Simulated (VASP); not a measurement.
Input:

```
SnO2
1.0
    4.80457     0.00000     0.00000
    0.00000     4.80457     0.00000
    0.00000     0.00000     3.24277
Sn O
2 4
Direct
  0.00000   0.00000   0.00000
  0.50000   0.50000   0.50000
  0.30638   0.30638   0.00000
  0.80638   0.19362   0.50000
  0.19362   0.80638   0.50000
  0.69362   0.69362   0.00000
```

Level of theory: TPSS meta-GGA, VASP's PBE PAW potentials (set 64) (plane waves; VASP 6.6.1). Numerical set-up: 520 eV cut-off, 5×5×8 Γ-centred mesh, tetrahedra with Blöchl corrections, potentials Sn_d O.

The cores are frozen, which limits the accuracy of field gradients.

Problem. Give the principal components of the electric field gradient (V/Å²) and the asymmetry η at each nucleus.

Solution. 
```tsv
atom	Vxx	Vyy	Vzz	η
Sn1	-47.9	-2.7	50.6	0.89
Sn2	-47.9	-2.7	50.6	0.89
O3	60.8	48.8	-109.5	0.11
O4	60.8	48.8	-109.5	0.11
O5	60.8	48.8	-109.5	0.11
O6	60.8	48.8	-109.5	0.11
```

The compound is SnO2 in the rutile structure. It was relaxed first.
